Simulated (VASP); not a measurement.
**MnSe with optB86b-vdW + U: from relaxation to properties**

What structure does MnSe take at this level, and what are its properties? The steps: magnetic order: ferromagnetic, magnetic order: antiferromagnetic, q = (0, 0, 1/2), magnetic order: antiferromagnetic, q = (1/2, 1/2, 0), the orders side by side, full relaxation (optB86b-vdW + U), second relaxation, single point with fields (optB86b-vdW + U), bands along the symmetry lines (optB86b-vdW + U), total and projected DOS (optB86b-vdW + U), volume scan with optB86b-vdW + U, fit for optB86b-vdW + U and optical spectrum (optB86b-vdW + U). The start is a cell from a database of measured crystal structures.

Main program and level: VASP 6.6.1; optB86b-vdW, DFT+U (Mn d 5 eV), spin-polarised from a ferromagnetic start (one magnetic atom a cell); plane waves and PAW (Mn_pv, Se), in the first sound run; inputs show where later runs differ.

The database entry behind the starting cell differs from later determinations by our own check (about 0.4 % short), so it need not match the best structure at ambient conditions.

## 1. Set-up

It takes space group Fm-3m (No. 225, cubic). Conventional cell: a = 5.440 Å, b = 5.440 Å, c = 5.440 Å, α = 90.00°, β = 90.00°, γ = 90.00°. Nearest to Mn lie 6 Se at 2.72 Å. Nearest to Se lie 6 Mn at 2.72 Å. Farther neighbours and most contacts between anions are not listed.

## 2. Magnetic order: ferromagnetic

The properties of a magnet depend on its order, so a few collinear patterns are compared first on the cell as listed, beginning with all moments parallel. optB86b-vdW pairs nonlocal correlation with a less repulsive exchange of B86b form. LUSE_VDW switches on a nonlocal correlation term for dispersion. A Hubbard U penalises fractional filling of the localised shell, which semilocal functionals favour.

Contents of INCAR:

```
SYSTEM = MnSe
PREC = Accurate
ENCUT = 400
EDIFF = 1E-06
NELM = 100
ISMEAR = 0
SIGMA = 0.05
LREAL = .FALSE.
ALGO = Normal
GGA = MK
AGGAC = 0
LUSE_VDW = .TRUE.
PARAM1 = 0.1234
PARAM2 = 1
LASPH = .TRUE.
NBANDS = 19
ISPIN = 2
MAGMOM = 4 0
LDAU = .TRUE.
LDAUTYPE = 2
LDAUL = 2 -1
LDAUU = 5 0
LDAUJ = 0 0
LDAUPRINT = 1
LMAXMIX = 4
LORBIT = 11
LWAVE = .FALSE.
LCHARG = .FALSE.
KPAR = 4
ISIF = 2
```

Contents of POSCAR:

```
MnSe
1.0
    0.0000000000      2.7200000000      2.7200000000
    2.7200000000      0.0000000000      2.7200000000
    2.7200000000      2.7200000000      0.0000000000
Mn Se
1 1
Direct
    0.0000000000      0.0000000000      0.0000000000
    0.5000000000      0.5000000000      0.5000000000
```

Contents of KPOINTS:

```
Automatic mesh
0
Gamma
7 7 7
0 0 0
```

The projector-augmented-wave data sets are Mn_pv and Se (PBE family, release 64).

On the command line:

```
> mpirun -np 4 vasp_std
```

Output:

```text
[banner, memory and clock lines left out]
running    4 mpi-ranks, on    1 nodes
 distrk:  each k-point on    1 cores,    4 groups
 distr:  one band on    1 cores,    1 groups

 POSCAR found type information on POSCAR MnSe
 POSCAR found :  2 types and       2 ions
|                                                                             |
|               ----> ADVICE to this user running VASP <----                  |
|                                                                             |
|     You have switched on vdW-DFT.                                           |
|     This routine was written and supplied by Jiri Klimes. We recommend      |
|     that you carefully read and cite the following publications:            |
|       J. Klimes, D.R. Bowler, A. Michelides                                 |
|          J. Phys.: Cond Matt. 22 022201 (2010)                              |
|       J. Klimes, D.R. Bowler, A. Michelides                                 |
|          Phys. Rev. B. 83, 195131 (2011)                                    |
|     and references therein.                                                 |
|                                                                             |

|                                                                             |
|               ----> ADVICE to this user running VASP <----                  |
|                                                                             |
|     You enforced a specific xc type in the INCAR file but a different       |
|     [... a line on the potential file left out ...]
|     I HOPE YOU KNOW WHAT YOU ARE DOING!                                     |
|                                                                             |

 LDA part: xc-table for (Slater+PW92), standard interpolation
 POSCAR, INCAR and KPOINTS ok, starting setup
 FFT: planning ... GRIDC
 FFT: planning ... GRID_SOFT
 FFT: planning ... GRID
 WAVECAR not read
 entering main loop
       N       E                     dE             d eps       ncg     rms          rms(c)
DAV:   1     0.139609455813E+03    0.13961E+03   -0.89722E+03  1552   0.827E+02
DAV:   2     0.525294942601E+00   -0.13908E+03   -0.13136E+03  1610   0.253E+02
DAV:   3    -0.560144659206E+01   -0.61267E+01   -0.60739E+01  1763   0.602E+01
DAV:   4    -0.566373043657E+01   -0.62284E-01   -0.62265E-01  1688   0.623E+00
DAV:   5    -0.566456262544E+01   -0.83219E-03   -0.83218E-03  1683   0.730E-01    0.984E+00
DAV:   6    -0.651826918180E+01   -0.85371E+00   -0.59596E+00  1664   0.278E+01    0.105E+01
DAV:   7    -0.689866163688E+01   -0.38039E+00   -0.57418E-01  1607   0.701E+00    0.601E+00
DAV:   8    -0.697854205328E+01   -0.79880E-01   -0.73827E-02  1604   0.262E+00    0.322E+00
DAV:   9    -0.699065330547E+01   -0.12111E-01   -0.18493E-02  1687   0.142E+00    0.378E-01
DAV:  10    -0.699040271310E+01    0.25059E-03   -0.31511E-03  1653   0.615E-01    0.204E-01
DAV:  11    -0.699093583156E+01   -0.53312E-03   -0.36995E-04  1653   0.207E-01    0.725E-02
DAV:  12    -0.699102269780E+01   -0.86866E-04   -0.81836E-05  1690   0.974E-02    0.418E-02
DAV:  13    -0.699104235596E+01   -0.19658E-04   -0.10678E-05  1624   0.248E-02    0.207E-02
DAV:  14    -0.699104465456E+01   -0.22986E-05   -0.34866E-06  1607   0.143E-02    0.543E-03
DAV:  15    -0.699104637644E+01   -0.17219E-05   -0.38883E-07  1134   0.554E-03    0.158E-03
DAV:  16    -0.699104630832E+01    0.68121E-07   -0.27747E-08   799   0.163E-03
   1 F= -.69910463E+01 E0= -.69910463E+01  d E =-.939436E-15  mag=     5.0000
```

It took 38 s on 4 MPI ranks of AMD EPYC 7R43, shared host; peak memory 1.2 GiB; 2.5 min of CPU time.

Lines that name or quote the potential files are left out of all logs, and their timing lines are given in words.

Parts of OUTCAR (step 2):

```text
ion  position               nearest neighbor table
   1  0.000  0.000  0.000-   2 2.72   2 2.72   2 2.72   2 2.72   2 2.72   2 2.72
   2  0.500  0.500  0.500-   1 2.72   1 2.72   1 2.72   1 2.72   1 2.72   1 2.72

  LATTYP: Found a face centered cubic cell.
 ALAT       =     5.4400000000

 Subroutine GETGRP returns: Found 48 space group operations
 (whereof 48 operations were pure point group operations)

The static configuration has the point symmetry O_h .

 Found     20 irreducible k-points:

   k-points           NKPTS =     20   k-points in BZ     NKDIM =     20   number of bands    NBANDS=     19

   dimension x,y,z NGX =    28 NGY =   28 NGZ =   28
   dimension x,y,z NGXF=    56 NGYF=   56 NGZF=   56

   ENCUT  =  400.0 eV  29.40 Ry    5.42 a.u.   6.27  6.27  6.27*2*pi/ulx,y,z

   NELECT =      19.0000    total number of electrons

 k-points in reciprocal lattice and weights: Automatic mesh
   0.00000000  0.00000000  0.00000000       0.003
   0.14285714  0.00000000  0.00000000       0.023
   0.28571429  0.00000000  0.00000000       0.023
   0.42857143  0.00000000  0.00000000       0.023
   0.14285714  0.14285714  0.00000000       0.017
   0.28571429  0.14285714  0.00000000       0.070
   0.42857143  0.14285714  0.00000000       0.070
  -0.42857143  0.14285714  0.00000000       0.070
  -0.28571429  0.14285714  0.00000000       0.070
[...]
-0.42857143  0.42857143  0.14285714       0.070
  -0.28571429  0.42857143  0.14285714       0.070

atom =   1  type =  1  l = 2

 onsite density matrix

spin component  1

  0.9375  0.0000  0.0000  0.0000 -0.0000
  0.0000  0.9375 -0.0000 -0.0000  0.0000
  0.0000 -0.0000  0.9564  0.0000 -0.0000
  0.0000 -0.0000  0.0000  0.9375 -0.0000
 -0.0000  0.0000 -0.0000 -0.0000  0.9564

spin component  2

  0.0131  0.0000 -0.0000 -0.0000  0.0000
  0.0000  0.0131  0.0000  0.0000 -0.0000
 -0.0000  0.0000  0.0707  0.0000  0.0000
 -0.0000  0.0000  0.0000  0.0131  0.0000
  0.0000 -0.0000  0.0000  0.0000  0.0707

 occupancies and eigenvectors

  o =  0.0131  v =  0.0000  0.0000  0.0000  0.0000  0.0000  1.0000 -0.0038  0.0000  0.0012 -0.0000      0.0000  0.0000  0.0000  0.0000  0.0000  0.0000  0.0000  0.0000  0.0000  0.0000
  o =  0.0131  v =  0.0000  0.0000  0.0000  0.0000  0.0000 -0.0039 -0.9842 -0.0000  0.1771 -0.0000      0.0000  0.0000  0.0000  0.0000  0.0000  0.0000  0.0000  0.0000  0.0000  0.0000
  o =  0.0131  v =  0.0000  0.0000  0.0000  0.0000  0.0000  0.0005 -0.1771  0.0000 -0.9842  0.0000      0.0000  0.0000  0.0000  0.0000  0.0000  0.0000  0.0000  0.0000  0.0000  0.0000
  o =  0.0707  v =  0.0000  0.0000  0.0000  0.0000  0.0000 -0.0000  0.0000  0.0271 -0.0000 -0.9996      0.0000  0.0000  0.0000  0.0000  0.0000  0.0000  0.0000  0.0000  0.0000  0.0000
  o =  0.0707  v =  0.0000  0.0000  0.0000  0.0000  0.0000  0.0000 -0.0000 -0.9996 -0.0000 -0.0271      0.0000  0.0000  0.0000  0.0000  0.0000  0.0000  0.0000  0.0000  0.0000  0.0000
  o =  0.9375  v =  1.0000  0.0000  0.0000  0.0000  0.0000  0.0000  0.0000  0.0000  0.0000  0.0000      0.0000  0.0000  0.0000  0.0000  0.0000  0.0000  0.0000  0.0000  0.0000  0.0000
  o =  0.9375  v =  0.0000 -0.0257 -0.0000  0.9997 -0.0000  0.0000  0.0000  0.0000  0.0000  0.0000      0.0000  0.0000  0.0000  0.0000  0.0000  0.0000  0.0000  0.0000  0.0000  0.0000
  o =  0.9375  v =  0.0000 -0.9997  0.0000 -0.0257 -0.0000  0.0000  0.0000  0.0000  0.0000  0.0000      0.0000  0.0000  0.0000  0.0000  0.0000  0.0000  0.0000  0.0000  0.0000  0.0000
  o =  0.9564  v =  0.0000  0.0000  1.0000  0.0000  0.0041  0.0000  0.0000  0.0000  0.0000  0.0000      0.0000  0.0000  0.0000  0.0000  0.0000  0.0000  0.0000  0.0000  0.0000  0.0000
  o =  0.9564  v =  0.0000 -0.0000 -0.0041  0.0000  1.0000  0.0000  0.0000  0.0000  0.0000  0.0000      0.0000  0.0000  0.0000  0.0000  0.0000  0.0000  0.0000  0.0000  0.0000  0.0000

 average (electrostatic) potential at core
       1 -69.7915       2 -52.5017

 E-fermi :   5.7557

 spin component 1
 k-point     1 :       0.0000    0.0000    0.0000
  band No.  band energies     occupation
    ...
      8      -0.1049      1.00000
      9      -0.1049      1.00000
     10       4.3588      1.00000
     11       4.3588      1.00000
     12       4.3588      1.00000
     13       6.7297      0.00000
     14      13.5678      0.00000
     15      13.5678      0.00000
     16      13.5678      0.00000
     17      15.2501      0.00000
    ...

 k-point     2 :       0.1429    0.0000    0.0000
  band No.  band energies     occupation
    ...
      8      -0.0596      1.00000
      9      -0.0596      1.00000
     10       2.9520      1.00000
     11       4.5436      1.00000
     12       4.5436      1.00000
     13       8.0637      0.00000
     14      12.4100      0.00000
     15      13.2968      0.00000
     16      13.2968      0.00000
     17      14.7465      0.00000
    ...

 k-point     3 :       0.2857    0.0000    0.0000
  band No.  band energies     occupation
    ...
      8       0.0560      1.00000
      9       0.0560      1.00000
     10       1.4606      1.00000
     11       4.9543      1.00000
     12       4.9543      1.00000
     13       8.7183      0.00000
     14      11.7672      0.00000
     15      11.7672      0.00000
     16      12.5468      0.00000
     17      15.2089      0.00000
    ...

 k-point     4 :       0.4286    0.0000    0.0000
  band No.  band energies     occupation
    ...
      8       0.1525      1.00000
      9       0.1525      1.00000
     10       0.9797      1.00000
     11       5.3025      1.00000
     12       5.3025      1.00000
     13       8.2930      0.00000
     14      10.7347      0.00000
     15      10.7347      0.00000
     16      13.2885      0.00000
     17      16.3513      0.00000
    ...

 k-point     5 :       0.1429    0.1429    0.0000
  band No.  band energies     occupation
    ...
      8      -0.0820      1.00000
      9      -0.0820      1.00000
     10       3.3516      1.00000
     11       4.0688      1.00000
     12       4.0688      1.00000
     13       8.6888      0.00000
     14      12.1531      0.00000
     15      12.2168      0.00000
     16      13.6662      0.00000
     17      13.6662      0.00000
    ...

 k-point     6 :       0.2857    0.1429    0.0000
  band No.  band energies     occupation
    ...
      8      -0.0153      1.00000
      9       0.0578      1.00000
     10       2.0145      1.00000
     11       4.0340      1.00000
     12       4.4016      1.00000
     13       9.4408      0.00000
     14      10.8043      0.00000
     15      11.8732      0.00000
     16      13.2453      0.00000
     17      14.5894      0.00000
    ...

Total vdW correction in eV:      3.4075110

  Total        0.7446084      0.7446084      0.7446084     -0.0000000      0.0000000      0.0000000
  in kB       29.6416095     29.6416095     29.6416095     -0.0000000      0.0000000      0.0000000
  external PRESSURE =      29.6416095 kB  Pullay stress =       0.0000000 kB

  energy-cutoff  :      400.00
  volume of cell :       40.25
      direct lattice vectors                 reciprocal lattice vectors
     0.000000000  2.720000000  2.720000000    -0.183823529  0.183823529  0.183823529
     2.720000000  0.000000000  2.720000000     0.183823529 -0.183823529  0.183823529
     2.720000000  2.720000000  0.000000000     0.183823529  0.183823529 -0.183823529

 POSITION                                       TOTAL-FORCE (eV/Angst)
 -----------------------------------------------------------------------------------
      0.00000      0.00000      0.00000        -0.000000      0.000000     -0.000000
      2.72000      2.72000      2.72000         0.000000     -0.000000      0.000000
 -----------------------------------------------------------------------------------
    total drift:                               -0.000000      0.000000      0.000000

  FREE ENERGIE OF THE ION-ELECTRON SYSTEM (eV)
  ---------------------------------------------------
  free  energy   TOTEN  =        -6.9910463083 eV

  energy  without entropy=       -6.9910463083  energy(sigma->0) =       -6.99104631

Total vdW correction in eV:      3.4075035

 total charge
# of ion       s       p       d       tot
------------------------------------------
    1        0.230   6.168   4.889  11.286
    2        1.443   2.475   0.022   3.940
--------------------------------------------------
tot          1.673   8.643   4.911  15.227

 magnetization (x)
# of ion       s       p       d       tot
------------------------------------------
    1        0.049   0.038   4.534   4.621
    2        0.017   0.040   0.012   0.068
--------------------------------------------------
tot          0.066   0.078   4.546   4.689

[... 6 further parts left out ...]
```

The gap is read on the k-mesh alone, so it is an upper bound where the band edges lie off the mesh. Direct gaps are counted within one spin. The PAW data sets were made with PBE, which is usual practice but a small mismatch for other functionals. At this level the cell is under a pressure of 3.0 GPa, so at these settings it is away from equilibrium.

Numbers from this step:

```yaml
scf_cycles: 16
electrons: 19
bands: 19
irreducible_k_points: 20
symmetry_operations: 48
free_energy_toten: -6.991 eV
fermi_energy: 5.756 eV
pressure: 2.964 GPa
moment_of_the_cell_from_the_last_line_of_the_log: 5 μB
metallic: no
valence_top_at_k: -0.2857, 0.1429, 0
conduction_bottom_at_k: 0.4286, 0.4286, 0
least_direct_gap_on_the_k_mesh_within_one_spin: 2.371 eV
gap_on_the_k_mesh: 0.6636 eV
```

Spin moment in the PAW sphere by atom:

```csv
atom,spin moment in the PAW sphere (μB)
Mn1,4.62
Se2,0.07
```

The run ends ferromagnetic with a largest moment of 4.62 μB, and the mesh shows a gap of 0.66 eV.

(Continued in part 2 of 10.)

[Lines on the potential files, build, host, timing and source positions are cut from VASP's logs without a mark.]

[Logs are printed without paths, hosts, clocks, repeated set-up lines and the standing remarks that a program may print on its own settings, such as how far it seeks lower states.]

[Hosts, paths, dates, database ids (printed as entryN), source tags and the programs' standing remarks are cut or masked in the printed files.]

[A measured line is paired with the nearest computed mode of its activity, which favours agreement.]

[In band tables of VASP the shares of atoms and orbitals are scaled to a sum of 1 inside the atoms' spheres.]
